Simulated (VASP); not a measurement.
These are PBE GGA, VASP's PBE PAW potentials (set 64) (plane waves; VASP) values and carry that method's errors.

Input for VASP

**KPOINTS**
```
Automatic mesh
0
gamma
 10 10 10
0 0 0
```

INCAR:
```
ENCUT  =  480
NELM  =  100   # most electronic steps
LASPH  =  .TRUE.
ISMEAR  =  1   # Methfessel-Paxton
PREC  =  Accurate
ISIF  =  2   # forces and stress, cell fixed
ALGO  =  Normal   # blocked Davidson
LMAXMIX  =  6   # l cut-off of mixed one-centre charges
LWAVE  =  .FALSE.
GGA  =  PE   # PBE
SYSTEM  =  HgSe
EDIFF  =  1E-7   # SCF stop (eV)
LCHARG  =  .FALSE.
LREAL  =  .FALSE.   # projection in real space or not
SIGMA  =  0.1   # width (eV)
```

POSCAR:
```
HgSe
1
    0.0000000000     3.1346522987     3.1816720832
    3.1346522987     0.0000000000     3.1816720832
    3.1346522987     3.1346522987     0.0000000000
Hg Se
1 1
Direct
  1.0000000000   0.0000000000   0.0000000000
  0.2500000000   0.2500000000   0.2500000000
```

POTCAR, in this order: Hg Se (PBE.64 set). Program: vasp_std.

Output

### OSZICAR
```
       N       E                     dE             d eps       ncg     rms          rms(c)
DAV:   1     0.107761880005E+03    0.10776E+03   -0.81050E+03  2668   0.114E+03
DAV:   2     0.302511183147E+00   -0.10746E+03   -0.10178E+03  3012   0.271E+02
DAV:   3    -0.436594876479E+01   -0.46685E+01   -0.46472E+01  3112   0.576E+01
DAV:   4    -0.439200544637E+01   -0.26057E-01   -0.26053E-01  2962   0.444E+00
DAV:   5    -0.439215474982E+01   -0.14930E-03   -0.14930E-03  3072   0.322E-01    0.652E+00
DAV:   6    -0.409542306641E+01    0.29673E+00   -0.63024E-01  3815   0.117E+01    0.523E+00
DAV:   7    -0.408781823249E+01    0.76048E-02   -0.11628E-01  2907   0.277E+00    0.248E+00
DAV:   8    -0.408717710601E+01    0.64113E-03   -0.13138E-02  2832   0.161E+00    0.189E-01
DAV:   9    -0.408703396013E+01    0.14315E-03   -0.19865E-03  3162   0.675E-01    0.658E-02
DAV:  10    -0.408704096865E+01   -0.70085E-05   -0.19101E-04  2802   0.193E-01    0.335E-02
DAV:  11    -0.408705870603E+01   -0.17737E-04   -0.54163E-05  2762   0.834E-02    0.127E-02
DAV:  12    -0.408705625330E+01    0.24527E-05   -0.11485E-05  2895   0.490E-02    0.519E-03
DAV:  13    -0.408705653945E+01   -0.28616E-06   -0.17330E-06  2762   0.891E-03    0.277E-03
DAV:  14    -0.408705646021E+01    0.79241E-07   -0.12028E-07  2318   0.355E-03
   1 F= -.40870565E+01 E0= -.40871201E+01  d E =0.190855E-03
```

OUTCAR:
```
------------------------ aborting loop because EDIFF is reached ----------------------------------------
  FORCE on cell =-STRESS in cart. coord.  units (eV):
  Direction    XX          YY          ZZ          XY          YZ          ZX
  --------------------------------------------------------------------------------------
  Total       -0.2058640     -0.2058640     -0.2937092      0.0000000      0.0000000      0.0000000
  in kB       -5.2750538     -5.2750538     -7.5259961      0.0000000      0.0000000      0.0000000
  external PRESSURE =      -6.0253679 kB  Pullay stress =       0.0000000 kB
  volume of cell :       62.53
      direct lattice vectors                 reciprocal lattice vectors
     0.000000000  3.134652299  3.181672083    -0.159507324  0.159507324  0.157150073
     3.134652299  0.000000000  3.181672083     0.159507324 -0.159507324  0.157150073
     3.134652299  3.134652299  0.000000000     0.159507324  0.159507324 -0.157150073
  FREE ENERGIE OF THE ION-ELECTRON SYSTEM (eV)
  ---------------------------------------------------
  free  energy   TOTEN  =        -4.0870564602 eV

  energy  without entropy=       -4.0872473153  energy(sigma->0) =       -4.08712008
```
(Selected blocks of OUTCAR.)

The compound is HgSe in the zinc blende structure. This cell was strained or had an atom moved on purpose.
